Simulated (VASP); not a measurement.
A run of VASP 6.6.1 is set up as follows.

POSCAR

```
ZrGeS
1.0
    3.5800800000      0.0000000000      0.0000000000
    0.0000000000      3.5800800000      0.0000000000
    0.0000000000      0.0000000000      7.8741920000
Ge Zr S
2 2 2
Direct
    0.0000000000      0.0000000000      0.0000000000
    0.5000000000      0.5000000000      0.0000000000
    0.0000000000      0.5000000000      0.2750000000
    0.5000000000      0.0000000000      0.7250000000
    0.0000000000      0.5000000000      0.6170000000
    0.5000000000      0.0000000000      0.3830000000
```

Contents of INCAR.step1:

```
ALGO = Normal
EDIFF = 1E-4
ENCUT = 520
GGA = PE
ISMEAR = -1
ISYM = 0
LASPH = T
LCHARG = F
LREAL = F
LWAVE = T
NBANDS = 41
NELM = 80
PREC = Accurate
SIGMA = 0.1
```

Contents of INCAR.step2:

```
ALGO = Normal
EDIFF = 1E-7
ENCUT = 520
ISIF = 2
ISMEAR = -1
ISTART = 1
ISYM = 0
LASPH = T
LCHARG = T
LELF = T
LMIXTAU = T
LREAL = F
LVHAR = T
LWAVE = F
METAGGA = R2SCAN
NBANDS = 41
NELM = 80
PREC = Accurate
SIGMA = 0.1
```

The input KPOINTS:

```
k-points
0
Gamma
  5 5 3
```

Potentials or basis: VASP PAW PBE potentials, release 64 (Ge_d, Zr_sv, S).

Launch:

```console
$ cat potpaw_PBE.64/Ge_d/POTCAR potpaw_PBE.64/Zr_sv/POTCAR potpaw_PBE.64/S/POTCAR > POTCAR
$ cp INCAR.step1 INCAR
$ mpirun -np 1 vasp_std > vasp.out
$ cp INCAR.step2 INCAR
$ mpirun -np 1 vasp_std > vasp.out
```

Problem. What does it give for the band gap on the k mesh?

Solution. Zero (bands 32 and 33 overlap by 0.31 eV).

Problem. What does it give for the pressure?

Solution. 8.5 GPa.

Problem. What does it give for the largest force?

Solution. 0.333 eV/Å.

Forces on the atoms (eV/Å):
```
Ge   0.000  0.000  0.000
Ge   0.000  0.000  0.000
Zr   0.000  0.000  0.282
Zr   0.000  0.000 -0.282
S    0.000  0.000  0.333
S    0.000  0.000 -0.333
```

Caveat: the cell stands under pressure; the PAW data sets were made with another functional, which shifts forces and pressure a little.

Run time: the r2SCAN single point behind this (6 atoms in its input) took 4.9 min (wall time) on one MPI rank of Intel Xeon 6975P-C (Granite Rapids). The host was shared with other jobs.
